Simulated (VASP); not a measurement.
Method: r2SCAN+rVV10, VASP's PBE PAW potentials (set 64) (plane waves; VASP).

A VASP calculation is set up with these files.

KPOINTS:
```
Automatic mesh
0
Gamma
8 8 8
0 0 0
```

**INCAR**
```
! general
SYSTEM   = EuO
PREC     = Accurate
ENCUT    = 520
LREAL    = .FALSE.
LASPH    = .TRUE.

! electronic loop
EDIFF    = 1E-6
NELM     = 100
ALGO     = Normal
LMAXMIX  = 6
LMIXTAU  = .TRUE.

! smearing
ISMEAR   = 0
SIGMA    = 0.05

! functional
METAGGA  = R2SCAN
LUSE_VDW = .TRUE.
BPARAM   = 11.95
CPARAM   = 0.0093

! ions
IBRION   = 2
NSW      = 60
ISIF     = 3
EDIFFG   = -0.01

! output
LWAVE    = .FALSE.
LCHARG   = .FALSE.
```

**POSCAR**
```
EuO
1.0
  0.0000000000   2.4589793466   2.4589793466
  2.4589793466   0.0000000000   2.4589793466
  2.4589793466   2.4589793466   0.0000000000
Eu O
1 1
Cartesian
  0.0000000000   0.0000000000   0.0000000000
  2.4589793466   2.4589793466   2.4589793466
```

POTCAR, in this order: Eu_2 O (PBE.64 set). Program: vasp_std.

The 4f electrons are frozen in the core of the lanthanide potential, so 4f levels, which can set the real gap, and their magnetism are missing.

### Question
Predict the energy per atom (σ→0), band gap (on the k-mesh).

### Answer

```
Property                            Value
------------------------  ---------------
energy per atom (σ→0)     -19.925 eV/atom
band gap (on the k-mesh)          3.06 eV
```

OSZICAR:
```
...
DAV:  12    -0.398494647534E+02    0.38444E-02   -0.58081E-03   694   0.100E+00    0.620E-02
DAV:  13    -0.398500560446E+02   -0.59129E-03   -0.21039E-03   932   0.474E-01    0.118E-01
DAV:  14    -0.398503426066E+02   -0.28656E-03   -0.57026E-05   870   0.936E-02    0.102E-01
DAV:  15    -0.398506340669E+02   -0.29146E-03   -0.26119E-04   954   0.145E-01    0.269E-02
DAV:  16    -0.398507564460E+02   -0.12238E-03   -0.10184E-04   929   0.121E-01    0.394E-03
DAV:  17    -0.398507551313E+02    0.13147E-05   -0.93657E-07   537   0.127E-02    0.383E-03
DAV:  18    -0.398507559459E+02   -0.81452E-06   -0.25937E-07   376   0.982E-03
   1 F= -.39850756E+02 E0= -.39850756E+02  d E =-.398508E+02
```

The compound is EuO in the rock salt structure. It was relaxed first, which changed the volume by -12 %. This leaves the cell far smaller than that of real EuO, a miss of this setup with frozen 4f electrons, and the energy and gap belong to that too small cell. The start is the result of an earlier pass.
